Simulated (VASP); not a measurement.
**Co2C: a series over U**

Wanted: how far the results for Co2C hang on the Hubbard correction. The start is a cell from a database of measured crystal structures.

Method: LDA, spin-polarised from a ferromagnetic start; plane waves and PAW (Co, C), in the first sound run; inputs show where later runs differ, in VASP 6.6.1.

## 1. Set-up

Symmetry: Pnnm, No. 58, orthorhombic system. The conventional cell has a = 4.371 Å, b = 4.447 Å, c = 2.897 Å, α = 90.00°, β = 90.00°, γ = 90.00°. Nearest to Co lie 3 C at 1.91 to 1.92 Å. C has 6 Co at 1.91 to 1.92 Å nearest. Farther neighbours are not listed.

Coordinates:

```cif
data_structure
_symmetry_space_group_name_H-M 'P 1'
_symmetry_Int_Tables_number 1
_cell_length_a 4.3707
_cell_length_b 4.4465
_cell_length_c 2.8969
_cell_angle_alpha 90.000
_cell_angle_beta 90.000
_cell_angle_gamma 90.000
_cell_volume 56.30
loop_
_atom_site_label
_atom_site_type_symbol
_atom_site_fract_x
_atom_site_fract_y
_atom_site_fract_z
_atom_site_occupancy
Co1 Co 0.75800 0.15300 0.50000 1
Co2 Co 0.25800 0.34700 0.00000 1
Co3 Co 0.24200 0.84700 0.50000 1
Co4 Co 0.74200 0.65300 0.00000 1
C5 C 0.50000 0.50000 0.50000 1
C6 C 0.00000 0.00000 0.00000 1
```

## 2. Series over U, start order fm, U 0

U penalises partly filled orbitals; repeating the run over U shows how far moments and gap depend on it.

File INCAR:

```
SYSTEM = Co2C
PREC = Accurate
ENCUT = 480
EDIFF = 1E-06
NELM = 150
ISMEAR = 0
SIGMA = 0.05
LREAL = .FALSE.
ALGO = Normal
GGA = CA
NBANDS = 41
ISPIN = 2
MAGMOM = 2 2 2 2 0 0
LMAXMIX = 4
LORBIT = 11
LWAVE = .FALSE.
LCHARG = .FALSE.
KPAR = 2
AMIX = 0.2
BMIX = 1E-04
AMIX_MAG = 0.8
BMIX_MAG = 1E-04
NEDOS = 1200
LASPH = .TRUE.
```

File POSCAR:

```
Co2C
1.0
    4.3707000000      0.0000000000      0.0000000000
    0.0000000000      4.4465000000      0.0000000000
    0.0000000000      0.0000000000      2.8969000000
Co C
4 2
Direct
    0.7580000000      0.1530000000      0.5000000000
    0.2580000000      0.3470000000      0.0000000000
    0.2420000000      0.8470000000      0.5000000000
    0.7420000000      0.6530000000      0.0000000000
    0.5000000000      0.5000000000      0.5000000000
    0.0000000000      0.0000000000      0.0000000000
```

File KPOINTS:

```
Automatic mesh
0
Gamma
4 4 6
0 0 0
```

Potentials, in the order of the species: Co and C (LDA family, release 64).

Started as:

```console
> mpirun -np 2 vasp_std
```

What it wrote:

```text
[banner, memory and clock lines left out]
running    2 mpi-ranks, on    1 nodes
 distrk:  each k-point on    1 cores,    2 groups
 distr:  one band on    1 cores,    1 groups

 POSCAR found type information on POSCAR CoC
 POSCAR found :  2 types and       6 ions
 LDA part: xc-table for (Slater(with rela. corr.)+CA(PZ))
 , standard interpolation
 POSCAR, INCAR and KPOINTS ok, starting setup
 FFT: planning ... GRIDC
 FFT: planning ... GRID_SOFT
 FFT: planning ... GRID
 WAVECAR not read
 entering main loop
       N       E                     dE             d eps       ncg     rms          rms(c)
DAV:   1     0.316401027814E+03    0.31640E+03   -0.17390E+04  5920   0.132E+03
DAV:   2    -0.250027019352E+02   -0.34140E+03   -0.30766E+03  5945   0.300E+02
DAV:   3    -0.607454950520E+02   -0.35743E+02   -0.32846E+02  6546   0.110E+02
DAV:   4    -0.620409864540E+02   -0.12955E+01   -0.12844E+01  6732   0.212E+01
DAV:   5    -0.620748217832E+02   -0.33835E-01   -0.33827E-01  7729   0.309E+00    0.351E+01
DAV:   6    -0.522634166177E+02    0.98114E+01   -0.12631E+01  8057   0.584E+01    0.142E+01
DAV:   7    -0.526183650160E+02   -0.35495E+00   -0.24236E+00  6356   0.101E+01    0.104E+01
DAV:   8    -0.526266206360E+02   -0.82556E-02   -0.12828E-01  8693   0.390E+00    0.534E+00
DAV:   9    -0.526143662817E+02    0.12254E-01   -0.71788E-02  8616   0.335E+00    0.996E-01
DAV:  10    -0.526194367405E+02   -0.50705E-02   -0.11444E-02  6733   0.775E-01    0.569E-01
DAV:  11    -0.526200920543E+02   -0.65531E-03   -0.19985E-03  9451   0.352E-01    0.245E-01
DAV:  12    -0.526199634936E+02    0.12856E-03   -0.77507E-04  8522   0.244E-01    0.121E-01
DAV:  13    -0.526199733102E+02   -0.98166E-05   -0.79640E-05  7154   0.872E-02    0.651E-02
DAV:  14    -0.526199887776E+02   -0.15467E-04   -0.45855E-05  8016   0.662E-02    0.236E-02
DAV:  15    -0.526199875051E+02    0.12725E-05   -0.58716E-06  7166   0.240E-02    0.926E-03
DAV:  16    -0.526199873907E+02    0.11446E-06   -0.10179E-06  3313   0.107E-02
   1 F= -.52619987E+02 E0= -.52616953E+02  d E =-.606935E-02  mag=    -0.0036
```

The job ended after 1.7 min (2 MPI ranks of AMD EPYC 7R43, shared host; peak memory 0.37 GiB; 3.3 min of CPU time).

The logs omit lines about the potential files and the build; timing stands in the text.

From OUTCAR (step 2):

```text
ion  position               nearest neighbor table
   1  0.758  0.153  0.500-   5 1.91   6 1.92   6 1.92   3 2.52   3 2.63   4 2.65   4 2.65   4 2.65
                             4 2.65   2 2.76   2 2.76   2 2.76   2 2.76
   2  0.258  0.347  0.000-   6 1.91   5 1.92   5 1.92   4 2.52   4 2.63   3 2.65   3 2.65   3 2.65
                             3 2.65   1 2.76   1 2.76   1 2.76   1 2.76
   3  0.242  0.847  0.500-   5 1.91   6 1.92   6 1.92   1 2.52   1 2.63   2 2.65   2 2.65   2 2.65
                             2 2.65   4 2.76   4 2.76   4 2.76   4 2.76
   4  0.742  0.653  0.000-   6 1.91   5 1.92   5 1.92   2 2.52   2 2.63   1 2.65   1 2.65   1 2.65
                             1 2.65   3 2.76   3 2.76   3 2.76   3 2.76
   5  0.500  0.500  0.500-   1 1.91   3 1.91   2 1.92   4 1.92   2 1.92   4 1.92
   6  0.000  0.000  0.000-   2 1.91   4 1.91   3 1.92   1 1.92   1 1.92   3 1.92

  LATTYP: Found a simple orthorhombic cell.
 ALAT       =     2.8969000000
 B/A-ratio  =     1.5087507335
 C/A-ratio  =     1.5349166350

 Subroutine GETGRP returns: Found  8 space group operations
 (whereof  4 operations were pure point group operations)

The static configuration has the point symmetry C_2h.
 The point group associated with its full space group is D_2h.

 Found     36 irreducible k-points:

   k-points           NKPTS =     36   k-points in BZ     NKDIM =     36   number of bands    NBANDS=     41

   dimension x,y,z NGX =    32 NGY =   32 NGZ =   24
   dimension x,y,z NGXF=    64 NGYF=   64 NGZF=   48

   ENCUT  =  480.0 eV  35.28 Ry    5.94 a.u.   7.81  7.94  5.18*2*pi/ulx,y,z

   NELECT =      44.0000    total number of electrons

 k-points in reciprocal lattice and weights: Automatic mesh
   0.00000000  0.00000000  0.00000000       0.010
   0.25000000  0.00000000  0.00000000       0.021
   0.50000000  0.00000000  0.00000000       0.010
   0.00000000  0.25000000  0.00000000       0.021
   0.25000000  0.25000000  0.00000000       0.042
   0.50000000  0.25000000  0.00000000       0.021
   0.00000000  0.50000000  0.00000000       0.010
   0.25000000  0.50000000  0.00000000       0.021
   0.50000000  0.50000000  0.00000000       0.010
[...]
0.25000000  0.50000000  0.50000000       0.021
   0.50000000  0.50000000  0.50000000       0.010

 average (electrostatic) potential at core
       1 -78.7160       2 -78.7160       3 -78.7160       4 -78.7160       5 -50.1228
       6 -50.1228

 E-fermi :   9.3974

 spin component 1
 k-point     1 :       0.0000    0.0000    0.0000
  band No.  band energies     occupation
    ...
     17       8.1314      1.00000
     18       8.2005      1.00000
     19       8.8257      1.00000
     20       9.0553      1.00000
     21       9.3695      0.78454
     22       9.4121      0.33818
     23      10.0865      0.00000
     24      10.7511      0.00000
     25      10.9169      0.00000
     26      11.0856      0.00000
    ...

 k-point     2 :       0.2500    0.0000    0.0000
  band No.  band energies     occupation
    ...
     18       8.3552      1.00000
     19       8.6076      1.00000
     20       8.9526      1.00000
     21       9.3830      0.65756
     22       9.3883      0.60081
     23       9.7690      0.00000
     24       9.8568      0.00000
     25      11.6049      0.00000
     26      11.7629      0.00000
     27      11.7842      0.00000
    ...

 k-point     3 :       0.5000    0.0000    0.0000
  band No.  band energies     occupation
    ...
     20       8.8533      1.00000
     21       9.2159      1.00000
     22       9.2159      1.00000
     23       9.3709      0.77269
     24       9.3709      0.77269
     25      11.6339      0.00000
     26      11.6339      0.00000
     27      13.1034      0.00000
     28      13.1034      0.00000
     29      15.4237      0.00000
    ...

 k-point     4 :       0.0000    0.2500    0.0000
  band No.  band energies     occupation
    ...
     19       8.9164      1.00000
     20       9.0034      1.00000
     21       9.0268      1.00000
     22       9.1287      1.00000
     23       9.2484      0.99999
     24      11.0028      0.00000
     25      11.4233      0.00000
     26      11.7260      0.00000
     27      11.7948      0.00000
     28      13.1475      0.00000
    ...

 k-point     5 :       0.2500    0.2500    0.0000
  band No.  band energies     occupation
    ...
     19       8.4542      1.00000
     20       9.0292      1.00000
     21       9.0885      1.00000
     22       9.1059      1.00000
     23       9.1895      1.00000
     24      10.0674      0.00000
     25      11.6643      0.00000
     26      12.2906      0.00000
     27      12.3784      0.00000
     28      14.0669      0.00000
    ...

 k-point     6 :       0.5000    0.2500    0.0000
  band No.  band energies     occupation
    ...
     20       8.7472      1.00000
     21       9.1435      1.00000
     22       9.1435      1.00000
     23       9.2068      1.00000
     24       9.2068      1.00000
     25      12.2989      0.00000
     26      12.2989      0.00000
     27      13.2686      0.00000
     28      13.2686      0.00000
     29      15.8931      0.00000
    ...

  Total       -7.9879141     -8.8194319     -8.4073258      0.0000000      0.0000000      0.0000000
  in kB     -227.3218443   -250.9853625   -239.2575562      0.0000000      0.0000000      0.0000000
  external PRESSURE =    -239.1882543 kB  Pullay stress =       0.0000000 kB

  energy-cutoff  :      480.00
  volume of cell :       56.30
      direct lattice vectors                 reciprocal lattice vectors
     4.370700000  0.000000000  0.000000000     0.228796303  0.000000000  0.000000000
     0.000000000  4.446500000  0.000000000     0.000000000  0.224895986  0.000000000
     0.000000000  0.000000000  2.896900000     0.000000000  0.000000000  0.345196589

 POSITION                                       TOTAL-FORCE (eV/Angst)
 -----------------------------------------------------------------------------------
      3.31299      0.68031      1.44845         0.346960     -0.119405      0.000000
      1.12764      1.54294      0.00000         0.346960      0.119405      0.000000
      1.05771      3.76619      1.44845        -0.346960      0.119405      0.000000
      3.24306      2.90356      0.00000        -0.346960     -0.119405      0.000000
      2.18535      2.22325      1.44845         0.000000      0.000000      0.000000
      0.00000      0.00000      0.00000         0.000000      0.000000      0.000000
 -----------------------------------------------------------------------------------
    total drift:                               -0.000000      0.000000      0.000000

  FREE ENERGIE OF THE ION-ELECTRON SYSTEM (eV)
  ---------------------------------------------------
  free  energy   TOTEN  =       -52.6199873907 eV

  energy  without entropy=      -52.6139180440  energy(sigma->0) =      -52.61695272

 total charge
# of ion       s       p       d       tot
------------------------------------------
    1        0.435   0.597   7.484   8.516
    2        0.435   0.597   7.484   8.516
    3        0.435   0.597   7.484   8.516
    4        0.435   0.597   7.484   8.516
    5        0.873   1.513   0.000   2.385
    6        0.873   1.513   0.000   2.385
--------------------------------------------------
tot          3.486   5.412  29.937  38.835

 magnetization (x)
# of ion       s       p       d       tot
------------------------------------------
    1        0.000   0.000  -0.001  -0.001
    2        0.000   0.000  -0.001  -0.001
    3        0.000   0.000  -0.001  -0.001
    4        0.000   0.000  -0.001  -0.001
    5        0.000   0.000   0.000   0.000
    6        0.000   0.000   0.000   0.000
--------------------------------------------------
tot          0.000   0.000  -0.004  -0.004

[... 6 further parts left out ...]
```

The k-mesh is coarse for a metal.

Numbers from this step:

```yaml
electronic_cycles: 16
electrons: 44
free_energy_toten: -52.6200 eV
energy_at_zero_smearing: -52.6170 eV
fermi_energy: 9.397 eV
moment_of_the_cell_from_the_last_line_of_the_log: 0 μB
labelled_metallic_from_the_levels_on_this_mesh: yes
dos_at_the_fermi_level: 5.212 states/eV/cell
```

Spin moment in the PAW sphere by atom:

| atom | spin moment in the PAW sphere (μB) |
| --- | --- |
| Co1 | -0.0010 |
| Co2 | -0.0010 |
| Co3 | -0.0010 |
| Co4 | -0.0010 |
| C5 | 0.0000 |
| C6 | 0.0000 |

The density of states has structure finer than the step of the table below, so its rows give means over 1 eV, whole bins alone (the curve runs from -12.0 to 8.00 eV). Peaks (eV: height): total -2.9: 13.1, -1.0: 12.2, -0.7: 14.3, -0.3: 16.1; Co s -11.6: 0.628, -6.5: 0.962, -6.4: 1.40, -6.0: 0.710; Co p -11.6: 0.872, -11.2: 0.929, -4.6: 1.29, -4.3: 1.01; Co d -2.9: 10.1, -1.0: 11.4, -0.7: 13.5, -0.3: 15.3; C s -11.6: 2.62, -11.2: 2.93, 6.2: 0.444.

The density of states by energy, zero at the Fermi level; means over each step; values in states/eV/cell:

| energy (eV) | total | Co s | Co p | Co d | C s | C p |
| --- | --- | --- | --- | --- | --- | --- |
| -11 | 1.37 | 0.0687 | 0.211 | 0.227 | 0.608 | 0.00226 |
| -10 | 0 | 0 | 0 | 0 | 0 | 0 |
| -9 | 0 | 0 | 0 | 0 | 0 | 0 |
| -8 | 0 | 0 | 0 | 0 | 0 | 0 |
| -7 | 1.38 | 0.298 | 0.102 | 0.369 | 0.0145 | 0.285 |
| -6 | 3.25 | 0.506 | 0.272 | 1.04 | 0.0443 | 0.664 |
| -5 | 4.98 | 0.205 | 0.528 | 2.21 | 0.0136 | 1.16 |
| -4 | 2.57 | 0.0185 | 0.371 | 1.13 | 0.00277 | 0.620 |
| -3 | 5.15 | 0.0544 | 0.226 | 4.04 | 0.00671 | 0.0681 |
| -2 | 7.33 | 0.0663 | 0.260 | 6.15 | 0.00372 | 0.103 |
| -1 | 9.47 | 0.0288 | 0.101 | 8.84 | 0.00375 | 0.102 |
| 0 | 8.02 | 0.0350 | 0.122 | 7.54 | 0.0171 | 0.0827 |
| 1 | 1.99 | 0.0479 | 0.148 | 1.52 | 0.0237 | 0.119 |
| 2 | 4.51 | 0.277 | 0.327 | 2.82 | 0.0553 | 0.648 |
| 3 | 2.73 | 0.110 | 0.241 | 1.50 | 0.0234 | 0.600 |
| 4 | 0.918 | 0.0320 | 0.122 | 0.417 | 0.0138 | 0.206 |
| 5 | 0.657 | 0.0272 | 0.123 | 0.234 | 0.0101 | 0.118 |
| 6 | 1.69 | 0.112 | 0.250 | 0.499 | 0.143 | 0.239 |
| 7 | 1.55 | 0.0780 | 0.259 | 0.419 | 0.0795 | 0.281 |

Force by atom:

| atom | x (eV/Å) | y (eV/Å) | z (eV/Å) | size |
| --- | --- | --- | --- | --- |
| Co1 | 0.347 | -0.119 | 0.000 | 0.367 |
| Co2 | 0.347 | 0.119 | 0.000 | 0.367 |
| Co3 | -0.347 | 0.119 | 0.000 | 0.367 |
| Co4 | -0.347 | -0.119 | 0.000 | 0.367 |
| C5 | 0.000 | 0.000 | 0.000 | 0.000 |
| C6 | 0.000 | 0.000 | 0.000 | 0.000 |

Energy at zero smearing: -52.61695 eV.

## 3. Series over U, start order AFM, U 0

This step: LDA, spin-polarised from an antiferromagnetic start; plane waves and PAW (Co, C) (VASP 6.6.1).

INCAR: that of step 2 with these lines changed.

```diff
@@ -10,5 +10,5 @@
 GGA = CA
-NBANDS = 41
+NBANDS = 31
 ISPIN = 2
-MAGMOM = 2 2 2 2 0 0
+MAGMOM = 2 -2 2 -2 0 0
 LMAXMIX = 4
```

POSCAR is that of step 2.

KPOINTS is that of step 2.

Started as:

```console
> mpirun -np 2 vasp_std
```

What it wrote:

```text
[... set-up lines as in an earlier step ...]
 entering main loop
       N       E                     dE             d eps       ncg     rms          rms(c)
DAV:   1     0.308944472684E+03    0.30894E+03   -0.18771E+04  4464   0.175E+03
DAV:   2    -0.278393655110E+02   -0.33678E+03   -0.31806E+03  4478   0.363E+02
DAV:   3    -0.606086607785E+02   -0.32769E+02   -0.30809E+02  5131   0.133E+02
DAV:   4    -0.623496552299E+02   -0.17410E+01   -0.17301E+01  5273   0.302E+01
DAV:   5    -0.624152247649E+02   -0.65570E-01   -0.65549E-01  5468   0.550E+00    0.348E+01
DAV:   6    -0.522007683581E+02    0.10214E+02   -0.31021E+01  6158   0.772E+01    0.143E+01
DAV:   7    -0.525647372905E+02   -0.36397E+00   -0.30274E+00  5208   0.171E+01    0.107E+01
DAV:   8    -0.526169364975E+02   -0.52199E-01   -0.58509E-01  7267   0.116E+01    0.595E+00
DAV:   9    -0.526170934081E+02   -0.15691E-03   -0.58440E-01  7382   0.102E+01    0.860E-01
DAV:  10    -0.526204029359E+02   -0.33095E-02   -0.48699E-02  4786   0.197E+00    0.554E-01
DAV:  11    -0.526196449598E+02    0.75798E-03   -0.62702E-03  6660   0.778E-01    0.228E-01
DAV:  12    -0.526199426089E+02   -0.29765E-03   -0.10320E-03  6409   0.392E-01    0.135E-01
DAV:  13    -0.526199934332E+02   -0.50824E-04   -0.51026E-04  7303   0.306E-01    0.478E-02
DAV:  14    -0.526199884895E+02    0.49437E-05   -0.10668E-04  6351   0.112E-01    0.181E-02
DAV:  15    -0.526199875399E+02    0.94960E-06   -0.12043E-05  5742   0.415E-02    0.102E-02
DAV:  16    -0.526199875581E+02   -0.18249E-07   -0.16737E-06  2645   0.189E-02
   1 F= -.52619988E+02 E0= -.52616953E+02  d E =-.606957E-02  mag=     0.0000
```

Wall time 88 s (2 MPI ranks); peak memory 0.35 GiB.

Parts of OUTCAR (step 3):

```text
 Found     36 irreducible k-points:

   k-points           NKPTS =     36   k-points in BZ     NKDIM =     36   number of bands    NBANDS=     31

   NELECT =      44.0000    total number of electrons

 E-fermi :   9.3973

 spin component 1
 k-point     1 :       0.0000    0.0000    0.0000
  band No.  band energies     occupation
    ...
     17       8.1310      1.00000
     18       8.2000      1.00000
     19       8.8253      1.00000
     20       9.0548      1.00000
     21       9.3687      0.79094
     22       9.4112      0.34666
     23      10.0859      0.00000
     24      10.7507      0.00000
     25      10.9165      0.00000
     26      11.0854      0.00000
    ...

 k-point     2 :       0.2500    0.0000    0.0000
  band No.  band energies     occupation
    ...
     18       8.3548      1.00000
     19       8.6070      1.00000
     20       8.9522      1.00000
     21       9.3822      0.66548
     22       9.3875      0.60957
     23       9.7683      0.00000
     24       9.8563      0.00000
     25      11.6046      0.00000
     26      11.7627      0.00000
     27      11.7840      0.00000
    ...

 k-point     3 :       0.5000    0.0000    0.0000
  band No.  band energies     occupation
    ...
     20       8.8529      1.00000
     21       9.2152      1.00000
     22       9.2153      1.00000
     23       9.3701      0.77952
     24       9.3701      0.77897
     25      11.6336      0.00000
     26      11.6337      0.00000
     27      13.1032      0.00000
     28      13.1033      0.00000
     29      15.4237      0.00000
    ...

 k-point     4 :       0.0000    0.2500    0.0000
  band No.  band energies     occupation
    ...
     19       8.9156      1.00000
     20       9.0028      1.00000
     21       9.0262      1.00000
     22       9.1280      1.00000
     23       9.2478      0.99999
     24      11.0025      0.00000
     25      11.4230      0.00000
     26      11.7257      0.00000
     27      11.7946      0.00000
     28      13.1473      0.00000
    ...

  Total       -7.9809278     -8.8115261     -8.3986658     -0.0000000      0.0000000      0.0000000
  in kB     -227.1230248   -250.7603778   -239.0111080     -0.0000000      0.0000000      0.0000000
  external PRESSURE =    -238.9648369 kB  Pullay stress =       0.0000000 kB

 POSITION                                       TOTAL-FORCE (eV/Angst)
 -----------------------------------------------------------------------------------
      3.31299      0.68031      1.44845         0.346739     -0.119482      0.000000
      1.12764      1.54294      0.00000         0.346739      0.119482      0.000000
      1.05771      3.76619      1.44845        -0.346739      0.119482     -0.000000
      3.24306      2.90356      0.00000        -0.346739     -0.119482     -0.000000
      2.18535      2.22325      1.44845         0.000000      0.000000      0.000000
      0.00000      0.00000      0.00000         0.000000      0.000000      0.000000
 -----------------------------------------------------------------------------------
    total drift:                                0.000000      0.000000      0.000000

  FREE ENERGIE OF THE ION-ELECTRON SYSTEM (eV)
  ---------------------------------------------------
  free  energy   TOTEN  =       -52.6199875581 eV

  energy  without entropy=      -52.6139179870  energy(sigma->0) =      -52.61695277

 total charge
# of ion       s       p       d       tot
------------------------------------------
    1        0.435   0.597   7.484   8.516
    2        0.435   0.597   7.484   8.516
    3        0.435   0.597   7.484   8.516
    4        0.435   0.597   7.484   8.516
    5        0.873   1.513   0.000   2.385
    6        0.873   1.513   0.000   2.385
--------------------------------------------------
tot          3.486   5.411  29.938  38.835

 magnetization (x)
# of ion       s       p       d       tot
------------------------------------------
    1        0.000   0.000   0.000   0.000
    2       -0.000  -0.000  -0.000  -0.000
    3        0.000   0.000   0.000   0.000
    4       -0.000  -0.000  -0.000  -0.000
    5        0.000   0.000   0.000   0.000
    6       -0.000  -0.000   0.000  -0.000
--------------------------------------------------
tot          0.000   0.000   0.000   0.000

[... 8 parts as in an earlier step ...]

[... 5 further parts left out ...]
```

Force by atom:

(Unchanged from step 2.)

Energy at zero smearing: -52.61695 eV.

The run ends at a pressure of -23.90 GPa, with forces up to 0.37 eV/Å.

[end of part 1 of 3]

[Lines on the potential files, build, host, timing and source positions are cut from VASP's logs without a mark.]

[Logs are printed without paths, hosts, clocks, repeated set-up lines and the standing remarks that a program may print on its own settings, such as how far it seeks lower states.]

[Hosts, paths, dates, database ids (printed as entryN), source tags and the programs' standing remarks are cut or masked in the printed files.]

[In band tables of VASP the shares of atoms and orbitals are scaled to a sum of 1 inside the atoms' spheres.]

[Runs that stopped without an error message from VASP are left out.]
